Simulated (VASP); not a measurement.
OSZICAR of a VASP run on TlBr (relaxed from the CsCl type structure, space group Pm-3m):

OSZICAR:
```
...
DAV:   1    -0.532086343239E+02   -0.49301E+02   -0.10916E+03   560   0.321E+02    0.557E+01
DAV:   2    -0.152577829506E+02    0.37951E+02   -0.50092E+01   572   0.518E+01    0.152E+01
DAV:   3    -0.638179056914E+01    0.88760E+01   -0.18916E+01   578   0.322E+01    0.192E+01
DAV:   4    -0.564974213701E+01    0.73205E+00   -0.10252E+00   718   0.908E+00    0.593E+00
DAV:   5    -0.547133219073E+01    0.17841E+00   -0.58478E-01   596   0.570E+00    0.918E-01
DAV:   6    -0.547081428596E+01    0.51790E-03   -0.16942E-02   584   0.893E-01    0.382E-01
DAV:   7    -0.547104449815E+01   -0.23021E-03   -0.24799E-03   614   0.382E-01    0.228E-01
DAV:   8    -0.547111224591E+01   -0.67748E-04   -0.17753E-04   590   0.114E-01    0.205E-02
DAV:   9    -0.547112322350E+01   -0.10978E-04   -0.12285E-05   632   0.297E-02    0.220E-02
DAV:  10    -0.547112541557E+01   -0.21921E-05   -0.54033E-06   578   0.176E-02    0.563E-03
DAV:  11    -0.547112530893E+01    0.10663E-06   -0.24656E-07   304   0.399E-03
   2 F= -.54711253E+01 E0= -.54711253E+01  d E =-.156392E+01
       N       E                     dE             d eps       ncg     rms          rms(c)
DAV:   1    -0.812880916202E+01   -0.26577E+01   -0.48814E+01   560   0.561E+01    0.894E+00
DAV:   2    -0.578375677338E+01    0.23451E+01   -0.54206E+00   560   0.189E+01    0.283E+00
DAV:   3    -0.549463861382E+01    0.28912E+00   -0.11060E+00   560   0.839E+00    0.156E+00
DAV:   4    -0.548959730970E+01    0.50413E-02   -0.13685E-02   566   0.875E-01    0.857E-01
DAV:   5    -0.548870781127E+01    0.88950E-03   -0.48293E-03   572   0.517E-01    0.106E-01
DAV:   6    -0.548874086892E+01   -0.33058E-04   -0.17673E-04   626   0.112E-01    0.380E-02
DAV:   7    -0.548874664758E+01   -0.57787E-05   -0.83854E-06   626   0.247E-02    0.165E-02
DAV:   8    -0.548874878910E+01   -0.21415E-05   -0.48149E-06   584   0.173E-02    0.189E-03
DAV:   9    -0.548874891596E+01   -0.12686E-06   -0.36057E-07   280   0.422E-03
   3 F= -.54887489E+01 E0= -.54887489E+01  d E =-.158154E+01
       N       E                     dE             d eps       ncg     rms          rms(c)
DAV:   1    -0.581505715275E+01   -0.32631E+00   -0.62497E+00   560   0.209E+01    0.340E+00
DAV:   2    -0.553828020907E+01    0.27678E+00   -0.52941E-01   560   0.547E+00    0.106E+00
DAV:   3    -0.549526936583E+01    0.43011E-01   -0.14946E-01   560   0.306E+00    0.831E-01
DAV:   4    -0.549407490638E+01    0.11945E-02   -0.29963E-03   560   0.376E-01    0.123E-01
DAV:   5    -0.549398149118E+01    0.93415E-04   -0.77978E-04   632   0.211E-01    0.344E-02
DAV:   6    -0.549396911381E+01    0.12377E-04   -0.42200E-05   560   0.519E-02    0.122E-02
DAV:   7    -0.549396908483E+01    0.28979E-07   -0.27483E-06   458   0.132E-02
   4 F= -.54939691E+01 E0= -.54939691E+01  d E =-.158676E+01
       N       E                     dE             d eps       ncg     rms          rms(c)
DAV:   1    -0.550899880563E+01   -0.15030E-01   -0.28631E-01   560   0.441E+00    0.702E-01
DAV:   2    -0.549595792690E+01    0.13041E-01   -0.26366E-02   560   0.123E+00    0.223E-01
DAV:   3    -0.549406415138E+01    0.18938E-02   -0.69918E-03   560   0.663E-01    0.159E-01
DAV:   4    -0.549403691357E+01    0.27238E-04   -0.16155E-04   560   0.809E-02    0.127E-02
DAV:   5    -0.549403253016E+01    0.43834E-05   -0.29527E-05   596   0.391E-02    0.840E-03
DAV:   6    -0.549403222987E+01    0.30029E-06   -0.13554E-06   456   0.920E-03
   5 F= -.54940322E+01 E0= -.54940322E+01  d E =-.158682E+01
       N       E                     dE             d eps       ncg     rms          rms(c)
DAV:   1    -0.549403243451E+01    0.95656E-07   -0.29010E-07   280   0.457E-03    0.195E-03
DAV:   2    -0.549403242338E+01    0.11127E-07   -0.73249E-08   280   0.201E-03
   6 F= -.54940324E+01 E0= -.54940324E+01  d E =-.193504E-06
       N       E                     dE             d eps       ncg     rms          rms(c)
DAV:   1    -0.549403318533E+01   -0.75083E-06   -0.16245E-06   280   0.106E-02    0.171E-03
DAV:   2    -0.549403313059E+01    0.54745E-07   -0.18664E-07   280   0.314E-03
   7 F= -.54940331E+01 E0= -.54940331E+01  d E =-.900714E-06
       N       E                     dE             d eps       ncg     rms          rms(c)
DAV:   1    -0.549403310130E+01    0.84033E-07   -0.80476E-08   280   0.227E-03    0.503E-04
DAV:   2    -0.549403307978E+01    0.21522E-07   -0.33254E-09   280   0.500E-04
   8 F= -.54940331E+01 E0= -.54940331E+01  d E =0.508101E-07
       N       E                     dE             d eps       ncg     rms          rms(c)
DAV:   1    -0.549403306121E+01    0.40086E-07   -0.83598E-10   280   0.190E-04    0.497E-05
DAV:   2    -0.549403306094E+01    0.27785E-09   -0.10575E-10   280   0.612E-05
   9 F= -.54940331E+01 E0= -.54940331E+01  d E =0.696523E-07
       N       E                     dE             d eps       ncg     rms          rms(c)
DAV:   1    -0.549403306938E+01   -0.81677E-08   -0.29622E-10   280   0.152E-04    0.201E-05
DAV:   2    -0.549403306986E+01   -0.47748E-09   -0.37235E-11   280   0.466E-05
  10 F= -.54940331E+01 E0= -.54940331E+01  d E =0.607292E-07
       N       E                     dE             d eps       ncg     rms          rms(c)
DAV:   1    -0.549403308717E+01   -0.17792E-07   -0.11309E-09   280   0.283E-04    0.429E-05
DAV:   2    -0.549403308801E+01   -0.83196E-09   -0.13451E-10   280   0.846E-05
  11 F= -.54940331E+01 E0= -.54940331E+01  d E =0.425830E-07
       N       E                     dE             d eps       ncg     rms          rms(c)
DAV:   1    -0.549403312265E+01   -0.35481E-07   -0.43990E-09   280   0.560E-04    0.858E-05
DAV:   2    -0.549403312409E+01   -0.14320E-08   -0.53771E-10   280   0.168E-04
  12 F= -.54940331E+01 E0= -.54940331E+01  d E =0.650198E-08
       N       E                     dE             d eps       ncg     rms          rms(c)
DAV:   1    -0.549403319375E+01   -0.71097E-07   -0.17618E-08   280   0.112E-03    0.172E-04
DAV:   2    -0.549403319621E+01   -0.24627E-08   -0.21373E-09   280   0.336E-04
  13 F= -.54940332E+01 E0= -.54940332E+01  d E =-.656262E-07
       N       E                     dE             d eps       ncg     rms          rms(c)
DAV:   1    -0.549403333733E+01   -0.14358E-06   -0.70484E-08   280   0.224E-03    0.344E-04
DAV:   2    -0.549403334027E+01   -0.29333E-08   -0.85360E-09   280   0.672E-04
  14 F= -.54940333E+01 E0= -.54940333E+01  d E =-.209680E-06
       N       E                     dE             d eps       ncg     rms          rms(c)
DAV:   1    -0.549403363025E+01   -0.29292E-06   -0.28198E-07   280   0.448E-03    0.687E-04
DAV:   2    -0.549403362896E+01    0.12944E-08   -0.34161E-08   280   0.134E-03
  15 F= -.54940336E+01 E0= -.54940336E+01  d E =-.498369E-06
       N       E                     dE             d eps       ncg     rms          rms(c)
DAV:   1    -0.549403424012E+01   -0.60987E-06   -0.11277E-06   280   0.897E-03    0.137E-03
DAV:   2    -0.549403420764E+01    0.32483E-07   -0.13663E-07   280   0.269E-03
  16 F= -.54940342E+01 E0= -.54940342E+01  d E =-.107705E-05
       N       E                     dE             d eps       ncg     rms          rms(c)
DAV:   1    -0.549403556760E+01   -0.13275E-05   -0.46458E-06   440   0.179E-02    0.292E-03
DAV:   2    -0.549403536423E+01    0.20337E-06   -0.48929E-07   280   0.544E-03
  17 F= -.54940354E+01 E0= -.54940354E+01  d E =-.223364E-05
       N       E                     dE             d eps       ncg     rms          rms(c)
DAV:   1    -0.549403864831E+01   -0.30807E-05   -0.19137E-05   560   0.361E-02    0.590E-03
DAV:   2    -0.549403770120E+01    0.94711E-06   -0.19846E-06   288   0.109E-02
  18 F= -.54940377E+01 E0= -.54940377E+01  d E =-.457062E-05
       N       E                     dE             d eps       ncg     rms          rms(c)
DAV:   1    -0.549404646700E+01   -0.78187E-05   -0.76595E-05   560   0.722E-02    0.118E-02
DAV:   2    -0.549404248608E+01    0.39809E-05   -0.81932E-06   560   0.217E-02    0.435E-03
DAV:   3    -0.549404174901E+01    0.73707E-06   -0.21253E-06   296   0.119E-02
  19 F= -.54940417E+01 E0= -.54940417E+01  d E =-.861842E-05
       N       E                     dE             d eps       ncg     rms          rms(c)
DAV:   1    -0.549406809268E+01   -0.25607E-04   -0.35936E-04   560   0.156E-01    0.249E-02
DAV:   2    -0.549405213997E+01    0.15953E-04   -0.32918E-05   560   0.434E-02    0.795E-03
DAV:   3    -0.549404963040E+01    0.25096E-05   -0.89064E-06   548   0.236E-02    0.588E-03
DAV:   4    -0.549404907883E+01    0.55157E-06   -0.18159E-07   280   0.289E-03
  20 F= -.54940491E+01 E0= -.54940491E+01  d E =-.159482E-04
       N       E                     dE             d eps       ncg     rms          rms(c)
DAV:   1    -0.549413758654E+01   -0.87956E-04   -0.14447E-03   560   0.314E-01    0.502E-02
DAV:   2    -0.549407301787E+01    0.64569E-04   -0.13129E-04   560   0.868E-02    0.159E-02
DAV:   3    -0.549406316927E+01    0.98486E-05   -0.35355E-05   560   0.471E-02    0.116E-02
DAV:   4    -0.549406195382E+01    0.12154E-05   -0.72886E-07   394   0.573E-03    0.938E-04
DAV:   5    -0.549406193209E+01    0.21732E-07   -0.21773E-07   280   0.369E-03
  21 F= -.54940619E+01 E0= -.54940619E+01  d E =-.288015E-04
```

### Question
Which electronic solver shows in the log?

### Answer
It is blocked Davidson (ALGO = Normal, or the opening steps of other solvers). The INCAR had ALGO = Normal.

### Question
Can the final energy be trusted as converged?

### Answer
Only in part. Self-consistency and the force criterion were reached, but the basis isn't that of a 400 eV cutoff at the final cell. The run stopped with EDIFF = 1E-6, NELM = 100, NSW = 60 and EDIFFG = -0.01 after 21 ionic steps (PBE GGA, plane waves, VASP's PBE PAW potentials (set 64)). Energy and stress use the plane-wave basis of the starting cell. As the lattice constant grew from 3.445 to 4.037 Å, the effective cutoff fell well below the 400 eV set. Restart the relaxation from the final cell, then take the energy from a fresh static run.

The structure was generated: TlBr was put into the CsCl type (Pm-3m), which is also its known phase at ambient conditions. This run relaxes it. Symmetry was kept, so distortions that lower it aren't found.
